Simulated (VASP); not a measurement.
OSZICAR of a VASP run on Li₂Se (antifluorite):

OSZICAR:
```
       N       E                     dE             d eps       ncg     rms          rms(c)
DAV:   1     0.452367435141E+02    0.45237E+02   -0.68265E+03   400   0.136E+03
DAV:   2    -0.547011247258E+01   -0.50707E+02   -0.48402E+02   494   0.220E+02
DAV:   3    -0.114527210497E+02   -0.59826E+01   -0.59648E+01   670   0.571E+01
DAV:   4    -0.116736266934E+02   -0.22091E+00   -0.22067E+00   630   0.126E+01
DAV:   5    -0.116765689680E+02   -0.29423E-02   -0.29408E-02   562   0.132E+00    0.287E+00
DAV:   6    -0.115011865531E+02    0.17538E+00   -0.27299E-01   452   0.237E+00    0.180E+00
DAV:   7    -0.114748731183E+02    0.26313E-01   -0.14795E-01   564   0.191E+00    0.693E-01
DAV:   8    -0.114772183720E+02   -0.23453E-02   -0.14972E-02   520   0.951E-01    0.180E-01
DAV:   9    -0.114772348124E+02   -0.16440E-04   -0.94031E-04   576   0.173E-01    0.846E-02
DAV:  10    -0.114773243029E+02   -0.89490E-04   -0.16864E-04   450   0.103E-01    0.279E-02
DAV:  11    -0.114773255264E+02   -0.12235E-05   -0.12562E-05   504   0.334E-02    0.798E-03
DAV:  12    -0.114773268595E+02   -0.13330E-05   -0.13926E-06   438   0.107E-02    0.189E-03
DAV:  13    -0.114773267946E+02    0.64872E-07   -0.64405E-08   228   0.273E-03
   1 F= -.10011637E+02 E0= -.10011637E+02  d E =-.100116E+02
```

Which electronic solver shows in the log?

It is blocked Davidson (ALGO = Normal, or the opening steps of other solvers). The INCAR had ALGO = Normal.

Can the final energy be trusted as converged?

Self-consistency was reached. It stopped with EDIFF = 1E-6, NELM = 100, NSW = 40 and EDIFFG = -0.02 after 1 ionic step (PBEsol GGA, plane waves, VASP's PBE PAW potentials (set 64)).

The compound is Li2Se in the antifluorite structure. This run is itself a relaxation under an external pressure of 5 GPa (PSTRESS = 50), so the F in the last line is the enthalpy E + PV, -10.0116 eV, while the electronic steps converge to the energy E, -11.4773 eV.
